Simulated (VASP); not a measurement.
Write the native input for VASP 6.6.1 that does the following.

```
Task                   : relaxation of the atoms
Functional             : PBE
Dispersion             : D3(BJ)
Potentials or basis    : VASP PAW PBE potentials, release 64 (Mg, Br, I)
Cutoff                 : 520 eV
k mesh                 : 9 × 9 × 1
Occupations            : gaussian, width 0.02 eV
Spin                   : no spin polarisation
Dipole correction      : yes
Further INCAR settings : ALGO = Fast; EDIFF = 1e-06; IBRION = 2; EDIFFG = -0.01; NSW = 60
```

The structure of MgIBr lies in POSCAR:

```
MgIBr
1.0
    4.1920383947      0.0000000000      0.0000000000
   -2.0960191974      3.4575349938      0.0000000000
    0.0000000000      0.0000000000     32.0000000000
Mg Br I
1 1 1
Direct
    0.0000000000      0.0000000000      0.5029854079
    0.3333333333      0.6666666667      0.5483204175
    0.6666666667      0.3333333333      0.4486941746
```

The cell was built by a generator and needn't be a form met in nature.

The cell isn't the ideal one: strain along x +0.050, atoms relaxed.

One way to write it, as run:

INCAR

```
SYSTEM = MgIBr
PREC = Accurate ; ENCUT = 520
EDIFF = 1E-6 ; ISMEAR = 0
SIGMA = 0.02 ; LREAL = .False.
LASPH = .True. ; NELM = 60
ALGO = Fast ; ISIF = 2
LWAVE = .False. ; LCHARG = .False.
LDIPOL = .True. ; IDIPOL = 3
DIPOL = 0.5 0.5 0.500 ; GGA = PE
IVDW = 12 ; IBRION = 2
NSW = 60 ; EDIFFG = -0.01
```

KPOINTS

```
Automatic mesh
0
Gamma
  9 9 1
  0 0 0
```

Potentials or basis: VASP PAW PBE potentials, release 64 (Mg, Br, I).

Launch:

```sh
$ cat potpaw_PBE.64/Mg/POTCAR potpaw_PBE.64/Br/POTCAR potpaw_PBE.64/I/POTCAR > POTCAR
$ mpirun -np 1 vasp_std > vasp.out
```

Results of the run:

The energy gained by relaxing is 2.3 meV/atom, the ionic steps are 5 and the largest force after relaxing is 0.006 eV/Å. The band gap on the k mesh is 3.50 eV, direct. The dispersion energy per atom is -0.205 eV.

Caveat: spin-orbit coupling is left out, which moves the levels of the heavy elements.

It took 7.4 min on 1 thread of Intel(R) Xeon(R) 6975P-C (Granite Rapids), on a shared host, peak memory 0.66 GiB.
